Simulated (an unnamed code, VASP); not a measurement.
# Cross-check of GeH between VASP and the unnamed code

Wanted: the spread between two codes on one cell, functional and k mesh. The cell is taken from a series of runs on this material, whose earlier steps may have relaxed, scaled, displaced or heated it; both programs get it as it stands.

Method: plane waves, with VASP 6.6.1 beside it; PBEsol, in the unnamed code.

### 1. The starting structure

The cell holds 8 atoms: 4 Ge and 4 H. Cell: a = 4.001 Å, b = 4.001 Å, c = 35.300 Å, α = 90.0°, β = 90.0°, γ = 90.0°. It derives from Ge. Vacuum lies along c.

### 2. The unnamed code: single point, PBEsol, pair 1

The unnamed code runs on its PAW soft_1 files.

With cell and atoms fixed, the geometry can't cause a difference; cores, projectors, grids and the points listed under the comparison can.

input.yaml reads:

```yaml
crystal:
  lattice:
    - [4.000810168, 0.0, 0.0]
    - [0.0, 4.000810168, 0.0]
    - [0.0, 0.0, 35.3]
  atoms:
    - { symbol: Ge, position: [0.0, 0.0, 0.4410317727] }
    - { symbol: Ge, position: [1.0, 0.5, 0.4800650384] }
    - { symbol: Ge, position: [0.5, 0.5, 0.5199349616] }
    - { symbol: Ge, position: [0.5, 1.0, 0.5589682273] }
    - { symbol: H, position: [0.3043042595, 1.0, 0.4145219567] }
    - { symbol: H, position: [0.6956957405, 1.0, 0.4145219567] }
    - { symbol: H, position: [0.1956957405, 1.0, 0.5854780433] }
    - { symbol: H, position: [0.8043042595, 0.0, 0.5854780433] }
  periodic: [true, true, false]
kpoints:
  mp_grid: { grid: [8, 8, 1] }
hamiltonian:
  xc: pbesol
  pseudopotentials: { kind: paw, paw: { folder: soft_1 }, xc_functional: pbe }
scf:
  occupations: { method: fixed }
  n_extra_bands: 6
output:
  eigenvalues: true
  band_densities: [{ e_range: [-0.08, 0] }, { e_range: [1.84, 1.97] }]
  volumetric_format: npy
```

On the command line:

```console
$ dft run input.yaml --threads 3 --pin off --max-ram 92160MiB --backend cuda --events-out ev --progress --plain --runs-dir out --devices 1 --max-vram 13GiB
```

Numbers of over 12 decimals in the logs are rounded to 6 here.

What it wrote:

```text
scf.n_extra_bands = 6 over 30 filled bands (N_el = 60.0): the run solves 36 bands
GPUs: using 1 of 1 available (devices: 1).
Engine: dft, x86_64-unknown-linux-gnu
Pseudopotentials: kind: paw
Pseudopotential: Ge, paw, valence charge 14, recommended cutoff 420 eV (normal), soft_1/Ge.paw
Pseudopotential: H, paw, valence charge 1, recommended cutoff 420 eV (normal), soft_1/H.paw
Functional definition: PBEsol
  exchange = pbesol_x
  correlation = pbesol_c
device memory: the entry about to start is reckoned to put 6.3 GiB on a device that reports 56.1 GiB free (of which the cap on the GPU budget leaves the run 13.0 GiB)
GPU FFT provider: cuFFT
GPU libraries: cuBLAS 13.8.2, cuFFT 12.4.0, cuSOLVER 12.3.4
Crystal: 8 atoms, lattice volume = 565.029 Å³
Basis set: ecut = 420 eV, 11037 PW (Γ)
Bands: 36, of which v1, the nominal top of the filled ones, is band 30 counted from 1 (29 counted from 0)
Symmetry: 8 space group operations
Space group: Pmma (ITA 51), of the structure as read, at distance tolerance 8.3e-5 Å
k-points: 25 of 64
Non-local potential: Ge, projectors of the file, l = 0: 2, l = 1: 2, l = 2: 3, l = 3: 1
Non-local potential: H, projectors of the file, l = 0: 2, l = 1: 1
PAW form: soft (Blöchl's): semilocal exchange-correlation on the pseudo side does not see the compensation charge
PAW frozen core: Ge, regenerated for the run's functional, and the local potential with it (the file was generated under x = pbe(κ = 0.804, μ = 0.219515), c = pbe(β = 0.066725))
PAW one-centre angular grid: Ge, 590 points (default); XC on 64 Gauss nodes
PAW one-centre angular grid: H, 110 points (default); XC on 64 Gauss nodes
Initial density: superposition of atomic densities (neutral atoms: chi_scale 0, normalization atom)
Initial wavefunctions: pseudopotential atomic-orbital guess
GPU buffer pool allocated for 174960 grid points (all kernels)
GPU transforms: local potential and band sums: pruned to the plane-wave sphere, on 27×27×240
Functional: x = pbesol(κ = 0.804, μ = 0.123457), c = pbesol(β = 0.046)
SCF iter   1: F=—  HF=-17076.326232 eV  |F-HF|=—  |Δ(HF+E_count)|=         —  Δρ=2.63e-2  dr2=3.35e0  ethr=3.10e-3  ⟨swp⟩=5.8  Hψ=3438  notcnv=0  defer=97
preconditioner: auto → Resta (q_TF=auto, 1.877 Å⁻¹)  ε∞=1.3  [insulator: Δε(μ)=1.919 eV  Ē_g=21.529 eV  n_scr=64 (ndim 8)  ℏωp=12.1 eV  f_vac=0.746  ε∞_Penn≈1.3  vacuum switching on, ρ_ref=3.4e-2 e/Å³]
SCF iter   2: F=—  HF=-17075.488198 eV  |F-HF|=—  |Δ(HF+E_count)|=   8.38e-1  Δρ=1.07e-2  dr2=6.22e-1  ethr=3.10e-3  ⟨swp⟩=3.0  Hψ=1407  notcnv=0  defer=94
SCF iter   3: F=—  HF=-17075.410159 eV  |F-HF|=—  |Δ(HF+E_count)|=   7.80e-2  Δρ=3.47e-3  dr2=3.46e-1  ethr=1.04e-3  ⟨swp⟩=4.1  Hψ=1316  notcnv=0  defer=96
SCF iter   4: F=—  HF=-17075.328953 eV  |F-HF|=—  |Δ(HF+E_count)|=   8.12e-2  Δρ=1.00e-3  dr2=3.05e-3  ethr=5.77e-4  ⟨swp⟩=3.4  Hψ=1374  notcnv=0  defer=100
SCF iter   5: F=—  HF=-17075.328916 eV  |F-HF|=—  |Δ(HF+E_count)|=   3.72e-5  Δρ=1.91e-4  dr2=2.15e-4  ethr=5.08e-6  ⟨swp⟩=3.0  Hψ=1379  notcnv=0  defer=100
SCF iter   6: F=—  HF=-17075.328945 eV  |F-HF|=—  |Δ(HF+E_count)|=   2.91e-5  Δρ=3.63e-5  dr2=5.39e-6  ethr=3.59e-7  ⟨swp⟩=2.2  Hψ=1641  notcnv=0  defer=100
SCF iter   7: F=—  HF=-17075.329121 eV  |F-HF|=—  |Δ(HF+E_count)|=   1.76e-4  Δρ=1.16e-5  dr2=6.57e-7  ethr=8.99e-9  ⟨swp⟩=3.0  Hψ=1825  notcnv=0  defer=100
SCF iter   8: F=-17075.329121 eV  HF=-17075.329121 eV  |F-HF|=8.66e-9  |Δ(HF+E_count)|=   9.21e-8  Δρ=2.63e-6  dr2=2.88e-8  ethr=1.67e-10  ⟨swp⟩=17.0  Hψ=4832  notcnv=0
SCF 1 converged in 8 iterations: F = -17075.329121 eV  dr2 = 2.88e-8
  greatest PAW one-centre occupation: 0.998 electrons in one spin orbital (limit 2), on the Ge atom at site 3 (counted from 0), in its partial waves of l = 2
SCF converged after 8 iterations
Free energy (F): -17075.329121 eV
Harris-Foulkes:  -17075.329121 eV  (|F-HF|=8.66e-9)
Internal energy: -17075.329121 eV  (E = F + TS)
E sigma→0 (E₀):  -17075.329121 eV
Fermi energy:    -5.077197 eV
--- Per-component energies (eV) ---
  E_band       = -1343.765693
  E_kinetic    = 424.630294
  E_local      = -148433.979312  (includes V_loc(G=0)·N_el)
  E_nonlocal   = 883.285253
  E_hartree    = 73631.281729
  E_xc         = -318.220472
  E_vxc        = -304.714462  (∫ρ·V_xc dr)
  E_paw        = -7895.140104  (= ΣΔE_a)
  E_vpaw       = -1175.557201  (= ΣTr[D̂ρ^β])
  E_aug_tail   = -0.003657  (compensation charges beyond the density's cutoff)
  E_ewald      = 64629.145395
  E_core_change = 3.671751  (= ΣΔE_core)
  E_smearing   = -0.000000  (= −TS)
  E_closure    = -0.000000  (closes the sum)
  Σ components = -17075.329121   (vs F -17075.329121, Δ=0.00e0)
--- Band table (eV; the first three rows and the last of 25) ---
  k-point 0: bands = [... 26 lower, -6.6356, -6.5482, -5.0881, -5.0772, -3.1846, -3.0294, -2.7995, -0.7669 (-0.7669°), ... 2 higher]
  k-point 1: bands = [... 26 lower, -6.6210, -6.2157, -6.0670, -5.1105, -2.9960, -2.0721, -1.8461 (-1.8461°), -1.3086 (-1.3086°), ... 2 higher]
  k-point 2: bands = [... 26 lower, -6.9279, -6.5187, -6.3218, -5.2244, -2.9292, -2.1343, -1.0411 (-1.0410°), -0.2970 (-0.2971°), ... 2 higher]
  k-point 24: bands = [... 26 lower, -7.5417, -7.5417, -7.4833, -7.4833, -2.1193, -2.1193, -1.9018, -1.9018, ... 2 higher]
  ° read free of the cell's end (the report's vacuum.weakly_bound_levels)
--- Band densities, each state counted as filled ---
  window                                       electrons  max residual (eV)  cut levels
  e_range: [-0.08, 0]                           0.250000             2.2e-5           0
  e_range: [1.84, 1.97]                         0.125000             2.9e-4           0
```

Run time: 14 s. Hardware: 1 × NVIDIA H100 80GB HBM3 (shared by up to 6 runs) with 3 threads of AMD EPYC 7R13 (Zen 3), shared host; peak memory 0.96 GiB.

Reading the cycles: dr2 is the Hartree energy of the density residual (eV), the measure of convergence; HF is the Harris–Foulkes estimate of the energy, which meets the free energy F at convergence.

### 3. VASP: single point, PBEsol, pair 1

The same cell, functional and mesh now go to VASP, with its own data sets.

Lines of VASP's logs that name or quote its potential files are left out.

INCAR reads:

```
SYSTEM = GeH
PREC = Accurate
ENCUT = 410
EDIFF = 1E-06
NELM = 120
ISMEAR = 0
SIGMA = 0.01
LREAL = .FALSE.
ALGO = Normal
GGA = PS
NBANDS = 38
LORBIT = 11
LWAVE = .FALSE.
LCHARG = .FALSE.
ISIF = 2
LDIPOL = .TRUE.
IDIPOL = 3
DIPOL = 0.5 0.5 0.5
LVHAR = .TRUE.
LASPH = .TRUE.
GGA_COMPAT = .FALSE.
EFERMI = MIDGAP
NELMDL = -8
KPAR = 2
```

POSCAR reads:

```
GeH
1.0
    4.0008101680      0.0000000000      0.0000000000
    0.0000000000      4.0008101680      0.0000000000
    0.0000000000      0.0000000000     35.3000000000
Ge H
4 4
Direct
    1.0000000000      0.0000000000      0.4410317727
    1.0000000000      0.5000000000      0.4800650384
    0.5000000000      0.5000000000      0.5199349616
    0.5000000000      0.0000000000      0.5589682273
    0.3043042595      0.0000000000      0.4145219567
    0.6956957405      0.0000000000      0.4145219567
    0.1956957405      0.0000000000      0.5854780433
    0.8043042595      0.0000000000      0.5854780433
```

KPOINTS reads:

```
Automatic mesh
0
Gamma
8 8 1
0 0 0
```

PAW data sets: Ge_d and H (PBE family, release 64).

On the command line:

```console
$ mpirun -np 2 vasp_std
```

What it wrote:

```text
[banner, memory and clock lines left out]
running    2 mpi-ranks, on    1 nodes
 distrk:  each k-point on    1 cores,    2 groups
 distr:  one band on    1 cores,    1 groups

 POSCAR found type information on POSCAR GeH
 POSCAR found :  2 types and       8 ions
|                                                                             |
|               ----> ADVICE to this user running VASP <----                  |
|                                                                             |
|     You enforced a specific xc type in the INCAR file but a different       |
|     [... a line on the potential file left out ...]
|     I HOPE YOU KNOW WHAT YOU ARE DOING!                                     |
|                                                                             |

 LDA part: xc-table for (Slater+PW92), standard interpolation
 POSCAR, INCAR and KPOINTS ok, starting setup
 FFT: planning ... GRIDC
 FFT: planning ... GRID_SOFT
 FFT: planning ... GRID
 WAVECAR not read
 entering main loop
       N       E                     dE             d eps       ncg     rms          rms(c)
DAV:   1     0.407068027263E+03    0.40707E+03   -0.27702E+04  2236   0.164E+03
DAV:   2     0.210595442575E+02   -0.38601E+03   -0.37805E+03  2582   0.360E+02
DAV:   3    -0.309072134753E+02   -0.51967E+02   -0.51823E+02  2734   0.150E+02
DAV:   4    -0.328102815926E+02   -0.19031E+01   -0.19010E+01  2294   0.365E+01
DAV:   5    -0.329020567126E+02   -0.91775E-01   -0.91772E-01  2864   0.716E+00
DAV:   6    -0.329031881457E+02   -0.11314E-02   -0.11314E-02  2748   0.714E-01
DAV:   7    -0.329032373017E+02   -0.49156E-04   -0.49156E-04  2906   0.137E-01
DAV:   8    -0.329032388398E+02   -0.15382E-05   -0.15381E-05  2756   0.221E-02    0.730E+00
DAV:   9    -0.320372961254E+02    0.86594E+00   -0.41839E-01  2226   0.121E+01    0.413E+00
DAV:  10    -0.316677125429E+02    0.36958E+00   -0.11171E+00  2156   0.780E+00    0.608E-01
DAV:  11    -0.316619440490E+02    0.57685E-02   -0.18446E-01  2366   0.734E+00    0.334E-01
DAV:  12    -0.316609838760E+02    0.96017E-03   -0.19051E-02  2600   0.439E+00    0.179E-01
DAV:  13    -0.316610311837E+02   -0.47308E-04   -0.75923E-03  2500   0.639E-01    0.903E-02
DAV:  14    -0.316607674791E+02    0.26370E-03   -0.28131E-03  2292   0.135E+00    0.556E-02
[...]
DAV:  22    -0.316617702645E+02   -0.10037E-03   -0.59187E-06  1808   0.854E-02    0.279E-03
DAV:  23    -0.316618182333E+02   -0.47969E-04   -0.25807E-06  1776   0.319E-02    0.138E-03
DAV:  24    -0.316618444210E+02   -0.26188E-04   -0.19306E-06  1580   0.515E-02    0.107E-03
DAV:  25    -0.316618516729E+02   -0.72519E-05   -0.24142E-07  1752   0.151E-02    0.620E-04
DAV:  26    -0.316618585515E+02   -0.68786E-05   -0.30857E-07  1458   0.934E-03    0.509E-04
DAV:  27    -0.316618604659E+02   -0.19143E-05   -0.38952E-08  1642   0.961E-03    0.150E-04
DAV:  28    -0.316618615923E+02   -0.11264E-05   -0.87501E-08  1466   0.242E-03    0.153E-04
DAV:  29    -0.316618619486E+02   -0.35630E-06   -0.23478E-08  1474   0.195E-03
   1 F= -.31661862E+02 E0= -.31661862E+02  d E =0.000000E+00
```

OUTCAR, selected parts (step 3):

```text
ion  position               nearest neighbor table
   1  0.000  0.000  0.441-   5 1.54   6 1.54   2 2.43   2 2.43
   2  0.000  0.500  0.480-   1 2.43   1 2.43   3 2.45   3 2.45
   3  0.500  0.500  0.520-   4 2.43   4 2.43   2 2.45   2 2.45
   4  0.500  0.000  0.559-   7 1.54   8 1.54   3 2.43   3 2.43
   5  0.304  0.000  0.415-   1 1.54
   6  0.696  0.000  0.415-   1 1.54
   7  0.196  0.000  0.585-   4 1.54
   8  0.804  0.000  0.585-   4 1.54

  LATTYP: Found a simple tetragonal cell.
 ALAT       =     4.0008101680
 C/A-ratio  =     8.8232129288

 Subroutine GETGRP returns: Found  8 space group operations
 (whereof  4 operations were pure point group operations)

The static configuration has the point symmetry C_2v.
 The point group associated with its full space group is D_2h.

 Found     25 irreducible k-points:

   k-points           NKPTS =     25   k-points in BZ     NKDIM =     25   number of bands    NBANDS=     38

   dimension x,y,z NGX =    28 NGY =   28 NGZ =  240
   dimension x,y,z NGXF=    56 NGYF=   56 NGZF=  480

   ENCUT  =  410.0 eV  30.13 Ry    5.49 a.u.   6.61  6.61 58.28*2*pi/ulx,y,z

   NELECT =      60.0000    total number of electrons

 k-points in reciprocal lattice and weights: Automatic mesh
   0.00000000  0.00000000  0.00000000       0.016
   0.12500000  0.00000000  0.00000000       0.031
   0.00000000  0.12500000  0.00000000       0.031
   0.25000000  0.00000000  0.00000000       0.031
   0.00000000  0.25000000  0.00000000       0.031
   0.37500000  0.00000000  0.00000000       0.031
   0.00000000  0.37500000  0.00000000       0.031
   0.50000000  0.00000000  0.00000000       0.016
   0.00000000  0.50000000  0.00000000       0.016
[...]
-0.37500000  0.50000000  0.00000000       0.031
   0.50000000  0.50000000  0.00000000       0.016

 dipolmoment           0.000000      0.000000     -0.000000 electrons x Angstroem

 average (electrostatic) potential at core
       1 -81.3541       2 -81.5639       3 -81.5639       4 -81.3541       5 -39.1777
       6 -39.1777       7 -39.1777       8 -39.1777

 E-fermi :  -2.5752

 k-point     1 :       0.0000    0.0000    0.0000
  band No.  band energies     occupation
    ...
     26      -5.1065      2.00000
     27      -5.0865      2.00000
     28      -4.9966      2.00000
     29      -3.5390      2.00000
     30      -3.5241      2.00000
     31      -1.6263      0.00000
     32      -1.4746      0.00000
     33      -1.2446      0.00000
     34       0.7937      0.00000
     35       1.0998      0.00000
    ...

 k-point     2 :       0.1250    0.0000    0.0000
  band No.  band energies     occupation
    ...
     26      -6.0495      2.00000
     27      -4.9940      2.00000
     28      -4.5075      2.00000
     29      -4.4081      2.00000
     30      -3.5344      2.00000
     31      -1.3947      0.00000
     32      -1.2310      0.00000
     33      -0.2336      0.00000
     34       0.6843      0.00000
     35       1.3011      0.00000
    ...

 k-point     3 :       0.0000    0.1250    0.0000
  band No.  band energies     occupation
    ...
     26      -5.6169      2.00000
     27      -5.0656      2.00000
     28      -4.6648      2.00000
     29      -4.5172      2.00000
     30      -3.5576      2.00000
     31      -1.4389      0.00000
     32      -0.5167      0.00000
     33      -0.2892      0.00000
     34       0.2471      0.00000
     35       0.9894      0.00000
    ...

  Total        4.0246247     -0.2179317     -0.3993352      0.0000000      0.0000000      0.0000000
  in kB       11.4120949     -0.6179602     -1.1323420      0.0000000      0.0000000      0.0000000
  external PRESSURE =       3.2205976 kB  Pullay stress =       0.0000000 kB

  energy-cutoff  :      410.00
  volume of cell :      565.03
      direct lattice vectors                 reciprocal lattice vectors
     4.000810168  0.000000000  0.000000000     0.249949375  0.000000000  0.000000000
     0.000000000  4.000810168  0.000000000     0.000000000  0.249949375  0.000000000
     0.000000000  0.000000000 35.300000000     0.000000000  0.000000000  0.028328612

 POSITION                                       TOTAL-FORCE (eV/Angst)
 -----------------------------------------------------------------------------------
      0.00000      0.00000     15.56842         0.000000      0.000000     -0.023189
      0.00000      2.00041     16.94630         0.000000      0.000000     -0.000723
      2.00041      2.00041     18.35370         0.000000      0.000000      0.000723
      2.00041      0.00000     19.73158         0.000000      0.000000      0.023189
      1.21746      0.00000     14.63263        -0.008174      0.000000      0.007047
      2.78335      0.00000     14.63263         0.008174     -0.000000      0.007047
      0.78294      0.00000     20.66737         0.008174      0.000000     -0.007047
      3.21787      0.00000     20.66737        -0.008174      0.000000     -0.007047
 -----------------------------------------------------------------------------------
    total drift:                                0.000000      0.000000      0.000000

  FREE ENERGIE OF THE ION-ELECTRON SYSTEM (eV)
  ---------------------------------------------------
  free  energy   TOTEN  =       -31.6618619486 eV

  energy  without entropy=      -31.6618619486  energy(sigma->0) =      -31.66186195

 vacuum level on the upper side and lower side of the slab         1.551         1.551

 total charge
# of ion       s       p       d       tot
------------------------------------------
    1        1.103   1.419  10.051  12.573
    2        1.111   1.294  10.023  12.428
    3        1.111   1.294  10.023  12.428
    4        1.103   1.419  10.051  12.573
    5        0.536   0.016   0.000   0.552
    6        0.536   0.016   0.000   0.552
    7        0.536   0.016   0.000   0.552
    8        0.536   0.016   0.000   0.552
--------------------------------------------------
tot          6.572   5.489  40.148  52.209

[... 3 further parts left out ...]
```

### 4. Comparison

Known differences besides the potentials themselves: fixed occupations in the unnamed code, narrow Gaussian smearing in VASP; the unnamed code cuts the interaction across the vacuum, VASP repeats the sheet with a dipole correction (LDIPOL); the cutoff is 420 eV in the unnamed code and 410 eV in VASP; the unnamed code makes its cores anew for this functional, VASP keeps those of its PBE data sets. Total energies have different zeros and are not compared.

Compared:

| quantity | unnamed code | VASP | difference |
| --- | --- | --- | --- |
| gap on the k mesh (eV) | 1.893 | 1.898 | -0.005 |

A gap on the mesh is an upper bound, since the band edges may lie between its points. Where the cell holds vacuum, a pressure given here is an average over it and none of the material.

### 5. VASP: single point, PBEsol, pair 2

A single point takes one fixed geometry, so differences don't come from the geometry; what else differs is listed under the comparison.

Changes to INCAR since step 3:

```diff
@@ -5,4 +5,4 @@
 NELM = 120
-ISMEAR = 0
-SIGMA = 0.01
+ISMEAR = -1
+SIGMA = 0.02
 LREAL = .FALSE.
```

POSCAR is that of step 3.

KPOINTS reads:

```
Automatic mesh
0
Gamma
6 6 1
0 0 0
```

On the command line:

```console
$ mpirun -np 2 vasp_std
```

What it wrote:

```text
[banner, memory and clock lines left out]
running    2 mpi-ranks, on    1 nodes
[...]
[... a notice as in an earlier step ...]

 LDA part: xc-table for (Slater+PW92), standard interpolation
 POSCAR, INCAR and KPOINTS ok, starting setup
[...]
entering main loop
       N       E                     dE             d eps       ncg     rms          rms(c)
DAV:   1     0.397512305901E+03    0.39751E+03   -0.27779E+04  1444   0.163E+03
DAV:   2     0.200260505478E+02   -0.37749E+03   -0.36981E+03  1648   0.354E+02
DAV:   3    -0.308550445297E+02   -0.50881E+02   -0.50713E+02  1720   0.150E+02
DAV:   4    -0.327868164368E+02   -0.19318E+01   -0.19288E+01  1468   0.366E+01
[...]
DAV:  27    -0.316411257898E+02   -0.16534E-05   -0.41181E-08  1040   0.628E-03    0.180E-04
DAV:  28    -0.316411273973E+02   -0.16075E-05   -0.60131E-08   962   0.250E-03    0.996E-05
DAV:  29    -0.316411279200E+02   -0.52262E-06   -0.93269E-09   972   0.155E-03
   1 F= -.31641128E+02 E0= -.31641128E+02  d E =-.170884E-21
```

Parts of OUTCAR (step 5):

```text
  Total        4.0535193     -0.1668056     -0.4709255      0.0000000      0.0000000      0.0000000
  in kB       11.4940274     -0.4729885     -1.3353411      0.0000000      0.0000000      0.0000000
  external PRESSURE =       3.2285659 kB  Pullay stress =       0.0000000 kB

 POSITION                                       TOTAL-FORCE (eV/Angst)
 -----------------------------------------------------------------------------------
      0.00000      0.00000     15.56842        -0.000000      0.000000     -0.018900
      0.00000      2.00041     16.94630        -0.000000      0.000000      0.002216
      2.00041      2.00041     18.35370        -0.000000      0.000000     -0.002216
      2.00041      0.00000     19.73158        -0.000000      0.000000      0.018900
      1.21746      0.00000     14.63263        -0.014937      0.000000      0.011594
      2.78335      0.00000     14.63263         0.014937     -0.000000      0.011594
      0.78294      0.00000     20.66737         0.014937      0.000000     -0.011594
      3.21787      0.00000     20.66737        -0.014937      0.000000     -0.011594
 -----------------------------------------------------------------------------------
    total drift:                                0.000000      0.000000      0.000000

  FREE ENERGIE OF THE ION-ELECTRON SYSTEM (eV)
  ---------------------------------------------------
  free  energy   TOTEN  =       -31.6411279200 eV

  energy  without entropy=      -31.6411279200  energy(sigma->0) =      -31.64112792

[... 1 part as in an earlier step ...]

[... 2 further parts left out ...]
[key lines of the parts left out:]
E-fermi :  -2.5695
```

(Part 1 of 2 ends here.)

[Lines on the potential files, build, host, timing and source positions are cut from VASP's logs without a mark.]

[Logs are printed without paths, hosts, clocks, repeated set-up lines and the standing remarks that a program may print on its own settings, such as how far it seeks lower states.]

[Hosts, paths, dates, database ids (printed as entryN), source tags and the programs' standing remarks are cut or masked in the printed files.]

[VASP runs that did not converge can be left out without a line of their own.]
